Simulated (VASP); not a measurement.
Here is the system:

```
FeCl2
1.0
    1.68207     0.97114     5.77261
   -1.68207     0.97114     5.77261
    0.00000    -1.94229     5.77261
Fe Cl
1 2
Direct
  0.00000   0.00000   0.00000
  0.74719   0.74719   0.74719
  0.25281   0.25281   0.25281
```

Computed with LDA (Ceperley-Alder, Perdew-Zunger), VASP's LDA PAW potentials (set 64) (plane waves; VASP). Settings: 400 eV cut-off, 12×12×12 Γ-centred mesh, tetrahedra with Blöchl corrections, potentials Fe Cl.

The run has a spin-polarised start. Other spin orders were not tried in this run.

**Question.** Estimate the cell moment, energy per atom (σ→0), band gap (on the k-mesh) with the smallest direct gap where there is one.

**Answer.** 
| Quantity | Value |
|---|---|
| band gap (on the k-mesh) | none (metal, semimetal or under 0.01 eV) |
| cell moment | 4.00 μB |
| energy per atom (σ→0) | -5.206 eV/atom |

**Question.** Give the moment on each site (PAW-sphere projection).

**Answer.** 
```json
[
 {"site": "Fe1", "moment (μB)": "3.42"},
 {"site": "Cl2", "moment (μB)": "0.19"},
 {"site": "Cl3", "moment (μB)": "0.19"}
]
```

The absolute energy has meaning only against runs of the same code, potentials and settings.

The structure comes from a computed database's FeCl2 entry (R-3m); how it stands against other phases isn't given here. It was relaxed first, which changed the volume by -14 %.
